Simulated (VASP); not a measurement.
These are PBEsol GGA, VASP's PBE PAW potentials (set 64) (plane waves; VASP) values and carry that method's errors.

Input for VASP

**POSCAR**
```
LaTaO4
1
    1.9706538716    -7.3366549213     0.0000000000
    1.9706538716     7.3366549213     0.0000000000
    0.0000000000     0.0000000000     5.6045138718
La Ta O
2 2 8
Direct
  0.8272521731   0.1727478269   0.1676736669
  0.1727478269   0.8272521731   0.6676736669
  0.5853838100   0.4146161900   0.2166067131
  0.4146161900   0.5853838100   0.7166067131
  0.9127567731   0.0872432269   0.7518165617
  0.0872432269   0.9127567731   0.2518165617
  0.4689418633   0.5310581367   0.0596900025
  0.5310581367   0.4689418633   0.5596900025
  0.6998032698   0.3001967302   0.4244764799
  0.3001967302   0.6998032698   0.9244764799
  0.6644150524   0.3355849476   0.9463465759
  0.3355849476   0.6644150524   0.4463465759
```

### INCAR
```
SYSTEM = LaTaO4
PREC = Accurate
ENCUT = 520
EDIFF = 1E-6
NELM = 100
ALGO = Normal
LREAL = .FALSE.
LASPH = .TRUE.
ISMEAR = 0
SIGMA = 0.05
GGA = PS
LMAXMIX = 6
LWAVE = .FALSE.
LCHARG = .FALSE.
IBRION = 2
ISIF = 3
NSW = 60
EDIFFG = -0.02
```

KPOINTS:
```
Automatic mesh
0
Gamma
5 5 4
0 0 0
```

POTCAR, in this order: La Ta_pv O (PBE.64 set). Program: vasp_std.

The resulting files:

OUTCAR:
```
 ion  position               nearest neighbor table
   1  0.827  0.173  0.168-   9 2.36  10 2.43  10 2.43  12 2.52  12 2.52   5 2.65  11 2.69   4 3.45
                             4 3.45   3 3.56
   2  0.173  0.827  0.668-  10 2.36   9 2.43   9 2.43  11 2.52  11 2.52   6 2.65  12 2.69   3 3.45
                             3 3.45   4 3.56
   3  0.585  0.415  0.217-  11 1.91   7 1.92   6 1.98   6 1.98   9 2.04   8 2.08   2 3.45   2 3.45
                             1 3.56
   4  0.415  0.585  0.717-  12 1.91   8 1.92   5 1.98   5 1.98  10 2.04   7 2.08   1 3.45   1 3.45
                             2 3.56
   5  0.913  0.087  0.752-   4 1.98   4 1.98   1 2.65
   6  0.087  0.913  0.252-   3 1.98   3 1.98   2 2.65
   7  0.469  0.531  0.060-   3 1.92   4 2.08
   8  0.531  0.469  0.560-   4 1.92   3 2.08
   9  0.700  0.300  0.424-   3 2.04   1 2.36   2 2.43   2 2.43
  10  0.300  0.700  0.924-   4 2.04   2 2.36   1 2.43   1 2.43
  11  0.664  0.336  0.946-   3 1.91   2 2.52   2 2.52   1 2.69
  12  0.336  0.664  0.446-   4 1.91   1 2.52   1 2.52   2 2.69
  LATTYP: Found a base centered orthorhombic cell.
 ALAT       =     3.9413077432
 B/A-ratio  =     3.7229546127
 C/A-ratio  =     1.4219934694
 Subroutine PRICEL returns:
 Original cell was already a primitive cell.
 Subroutine GETGRP returns: Found  4 space group operations
The static configuration has the point symmetry C_1h.
 The point group associated with its full space group is C_2v.
The dynamic configuration has the point symmetry C_1h.
 Subroutine INISYM returns: Found  4 space group operations
 Subroutine IBZKPT returns following result:
 Found     27 irreducible k-points:

 Following reciprocal coordinates:
            Coordinates               Weight
  0.000000  0.000000  0.000000      1.000000
  0.200000 -0.000000  0.000000      4.000000
  0.400000  0.000000  0.000000      4.000000
  0.200000  0.200000  0.000000      2.000000
  0.400000  0.200000  0.000000      4.000000
 -0.400000  0.200000  0.000000      4.000000
 -0.200000  0.200000  0.000000      2.000000
  0.400000  0.400000  0.000000      2.000000
 -0.400000  0.400000  0.000000      2.000000
  0.000000  0.000000  0.250000      2.000000
  0.200000 -0.000000  0.250000      8.000000
  0.400000  0.000000  0.250000      8.000000
  0.200000  0.200000  0.250000      4.000000
  0.400000  0.200000  0.250000      8.000000
 -0.400000  0.200000  0.250000      8.000000
 -0.200000  0.200000  0.250000      4.000000
  0.400000  0.400000  0.250000      4.000000
 -0.400000  0.400000  0.250000      4.000000
  0.000000  0.000000  0.500000      1.000000
  0.200000 -0.000000  0.500000      4.000000
  0.400000  0.000000  0.500000      4.000000
  0.200000  0.200000  0.500000      2.000000
  0.400000  0.200000  0.500000      4.000000
 -0.400000  0.200000  0.500000      4.000000
 -0.200000  0.200000  0.500000      2.000000
  0.400000  0.400000  0.500000      2.000000
 -0.400000  0.400000  0.500000      2.000000
   k-points           NKPTS =     27   k-points in BZ     NKDIM =     27   number of bands    NBANDS=     55
   number of dos      NEDOS =    301   number of ions     NIONS =     12
   total plane-waves  NPLWV = 131712
   dimension x,y,z NGX =    56 NGY =   56 NGZ =   42
   dimension x,y,z NGXF=   112 NGYF=  112 NGZF=   84
   ions per type =               2   2   8
   PREC   = accura    normal or accurate (medium, high low for compatibility)
   ISTART =      0    job   : 0-new  1-cont  2-samecut
   ICHARG =      2    charge: 1-file 2-atom 10-const
   ISPIN  =      1    spin polarized calculation?
   LNONCOLLINEAR =      F non collinear calculations
   LSORBIT =      F    spin-orbit coupling
   INIWAV =      1    electr: 0-lowe 1-rand  2-diag
   ENCUT  =  520.0 eV  38.22 Ry    6.18 a.u.  14.12 14.12 10.42*2*pi/ulx,y,z
   NELM   =    100;   NELMIN=  2; NELMDL= -5     # of ELM steps
...
```

### OSZICAR
```
       N       E                     dE             d eps       ncg     rms          rms(c)
DAV:   1     0.127472789277E+04    0.12747E+04   -0.41214E+04  3364   0.249E+03
DAV:   2     0.241915543186E+03   -0.10328E+04   -0.96553E+03  3319   0.580E+02
DAV:   3    -0.490732298351E+02   -0.29099E+03   -0.27077E+03  4195   0.253E+02
DAV:   4    -0.128950850816E+03   -0.79878E+02   -0.75787E+02  5043   0.107E+02
DAV:   5    -0.135181692302E+03   -0.62308E+01   -0.62172E+01  5280   0.331E+01    0.537E+01
DAV:   6    -0.116649987471E+03    0.18532E+02   -0.12324E+02  4220   0.523E+01    0.225E+01
DAV:   7    -0.116922384771E+03   -0.27240E+00   -0.13611E+01  5332   0.270E+01    0.109E+01
DAV:   8    -0.116892450713E+03    0.29934E-01   -0.11566E+00  5228   0.646E+00    0.186E+00
DAV:   9    -0.116871575887E+03    0.20875E-01   -0.24073E-01  5156   0.270E+00    0.426E-01
DAV:  10    -0.116872717702E+03   -0.11418E-02   -0.35122E-02  5380   0.115E+00    0.182E-01
DAV:  11    -0.116873138167E+03   -0.42047E-03   -0.69279E-03  5132   0.471E-01    0.944E-02
DAV:  12    -0.116873462042E+03   -0.32388E-03   -0.12840E-03  5316   0.224E-01    0.515E-02
DAV:  13    -0.116873546761E+03   -0.84718E-04   -0.45864E-04  4396   0.119E-01    0.203E-02
DAV:  14    -0.116873552925E+03   -0.61640E-05   -0.68854E-05  5012   0.635E-02    0.107E-02
DAV:  15    -0.116873556281E+03   -0.33566E-05   -0.44110E-05  4388   0.332E-02    0.845E-03
DAV:  16    -0.116873555774E+03    0.50681E-06   -0.96382E-06  3980   0.219E-02
   1 F= -.11687356E+03 E0= -.11687356E+03  d E =-.116874E+03
       N       E                     dE             d eps       ncg     rms          rms(c)
DAV:   1    -0.116872475612E+03    0.10807E-02   -0.16862E-01  3575   0.229E+00    0.203E-01
DAV:   2    -0.116873825551E+03   -0.13499E-02   -0.18861E-02  4276   0.101E+00    0.938E-02
DAV:   3    -0.116873906970E+03   -0.81420E-04   -0.18989E-03  5140   0.285E-01    0.540E-02
DAV:   4    -0.116873880994E+03    0.25976E-04   -0.22738E-04  4932   0.100E-01    0.236E-02
DAV:   5    -0.116873877289E+03    0.37050E-05   -0.59832E-05  5060   0.431E-02    0.107E-02
DAV:   6    -0.116873876659E+03    0.63044E-06   -0.19296E-05  4396   0.236E-02    0.592E-03
DAV:   7    -0.116873876538E+03    0.12056E-06   -0.29531E-06  2844   0.123E-02
   2 F= -.11687388E+03 E0= -.11687388E+03  d E =-.320764E-03
       N       E                     dE             d eps       ncg     rms          rms(c)
DAV:   1    -0.116873841001E+03    0.35657E-04   -0.66495E-03  3566   0.455E-01    0.403E-02
DAV:   2    -0.116873893101E+03   -0.52099E-04   -0.74531E-04  4284   0.201E-01    0.186E-02
DAV:   3    -0.116873897229E+03   -0.41284E-05   -0.78446E-05  5132   0.589E-02    0.108E-02
DAV:   4    -0.116873896228E+03    0.10005E-05   -0.92736E-06  4092   0.208E-02    0.467E-03
DAV:   5    -0.116873896240E+03   -0.11793E-07   -0.14087E-06  2260   0.117E-02
   3 F= -.11687390E+03 E0= -.11687390E+03  d E =-.340466E-03
       N       E                     dE             d eps       ncg     rms          rms(c)
DAV:   1    -0.116873478248E+03    0.41798E-03   -0.14494E-01  3555   0.199E+00    0.124E-01
DAV:   2    -0.116874151368E+03   -0.67312E-03   -0.84723E-03  4712   0.719E-01    0.539E-02
DAV:   3    -0.116874147565E+03    0.38034E-05   -0.41834E-04  5100   0.146E-01    0.314E-02
DAV:   4    -0.116874136761E+03    0.10804E-04   -0.80361E-05  5084   0.588E-02    0.103E-02
DAV:   5    -0.116874136676E+03    0.85505E-07   -0.15371E-05  4604   0.233E-02    0.572E-03
DAV:   6    -0.116874137193E+03   -0.51729E-06   -0.75591E-06  3740   0.155E-02
   4 F= -.11687414E+03 E0= -.11687414E+03  d E =-.240953E-03
       N       E                     dE             d eps       ncg     rms          rms(c)
DAV:   1    -0.116874125427E+03    0.11249E-04   -0.34206E-03  3662   0.306E-01    0.194E-02
DAV:   2    -0.116874141428E+03   -0.16001E-04   -0.20207E-04  4758   0.112E-01    0.828E-03
DAV:   3    -0.116874141412E+03    0.16440E-07   -0.86058E-06  4124   0.221E-02
   5 F= -.11687414E+03 E0= -.11687414E+03  d E =-.245172E-03
       N       E                     dE             d eps       ncg     rms          rms(c)
DAV:   1    -0.116873883412E+03    0.25802E-03   -0.88294E-02  3356   0.164E+00    0.910E-02
DAV:   2    -0.116874310844E+03   -0.42743E-03   -0.52967E-03  4852   0.592E-01    0.466E-02
DAV:   3    -0.116874287025E+03    0.23819E-04   -0.26441E-04  5076   0.115E-01    0.263E-02
DAV:   4    -0.116874274999E+03    0.12026E-04   -0.69048E-05  5252   0.541E-02    0.114E-02
DAV:   5    -0.116874273509E+03    0.14905E-05   -0.11827E-05  4340   0.210E-02    0.665E-03
DAV:   6    -0.116874273405E+03    0.10377E-06   -0.69430E-06  3564   0.149E-02
   6 F= -.11687427E+03 E0= -.11687427E+03  d E =-.131993E-03
```

**OUTCAR**
```
------------------------ aborting loop because EDIFF is reached ----------------------------------------
  FORCE on cell =-STRESS in cart. coord.  units (eV):
  Direction    XX          YY          ZZ          XY          YZ          ZX
  --------------------------------------------------------------------------------------
  Total       -0.0803524      0.0078396     -0.0038549      0.0000000      0.0000000      0.0000000
  in kB       -0.7940402      0.0774706     -0.0380942      0.0000000      0.0000000      0.0000000
  external PRESSURE =      -0.2515546 kB  Pullay stress =       0.0000000 kB
  volume of cell :      162.13
      direct lattice vectors                 reciprocal lattice vectors
     1.971638045 -7.336464992  0.000000000     0.253596243 -0.068152714  0.000000000
     1.971638045  7.336464992  0.000000000     0.253596243  0.068152714  0.000000000
     0.000000000  0.000000000  5.604318847     0.000000000  0.000000000  0.178433816
 POSITION                                       TOTAL-FORCE (eV/Angst)
 -----------------------------------------------------------------------------------
      1.97164     -4.80143      0.93685         0.000000      0.003890      0.004884
      1.97164      4.80143      3.73901         0.000000     -0.003890      0.004884
      1.97164     -1.25441      1.21639         0.000000     -0.003824     -0.002919
      1.97164      1.25441      4.01855         0.000000      0.003824     -0.002919
      1.97164     -6.05240      4.20871         0.000000      0.005983     -0.004809
      1.97164      6.05240      1.40655         0.000000     -0.005983     -0.004809
      1.97164      0.45733      0.33702         0.000000      0.013960     -0.000835
      1.97164     -0.45733      3.13918         0.000000     -0.013960     -0.000835
      1.97164     -2.93187      2.37812         0.000000     -0.004299      0.012906
      1.97164      2.93187      5.18027         0.000000      0.004299      0.012906
      1.97164     -2.41532      5.30700         0.000000     -0.014817     -0.009226
      1.97164      2.41532      2.50484         0.000000      0.014817     -0.009226
 -----------------------------------------------------------------------------------
    total drift:                               -0.000000     -0.000000      0.001390
  FREE ENERGIE OF THE ION-ELECTRON SYSTEM (eV)
  ---------------------------------------------------
  free  energy   TOTEN  =      -116.8742734049 eV

  energy  without entropy=     -116.8742734049  energy(sigma->0) =     -116.87427340

 reached required accuracy - stopping structural energy minimisation
```
(Selected blocks of OUTCAR.)

CONTCAR:
```
LaTaO4
   1.00000000000000
     1.9716380454734159   -7.3364649917111846    0.0000000000000000
     1.9716380454734159    7.3364649917111846    0.0000000000000000
     0.0000000000000000    0.0000000000000000    5.6043188474793144
  La              Ta              O
     2     2     8
Direct
     0.8272305391582880    0.1727694608417120    0.1671658354041123
     0.1727694608417120    0.8272305391582880    0.6671658354041123
     0.5854916751496556    0.4145083248503446    0.2170456773648686
     0.4145083248503446    0.5854916751496556    0.7170456773648687
     0.9124873395899318    0.0875126604100682    0.7509769185613131
     0.0875126604100682    0.9124873395899318    0.2509769185613132
     0.4688314225684918    0.5311685774315082    0.0601365850532525
     0.5311685774315082    0.4688314225684918    0.5601365850532526
     0.6998147858752763    0.3001852141247235    0.4243362339641787
     0.3001852141247235    0.6998147858752763    0.9243362339641789
     0.6646105115903979    0.3353894884096020    0.9469487496522717
     0.3353894884096020    0.6646105115903979    0.4469487496522718
```

The structure comes from a computed database's LaTaO4 entry (Cmc2_1); how it stands against other phases isn't given here. This run relaxes it. Symmetry was kept, so distortions that lower it aren't found. The start is the result of an earlier pass.
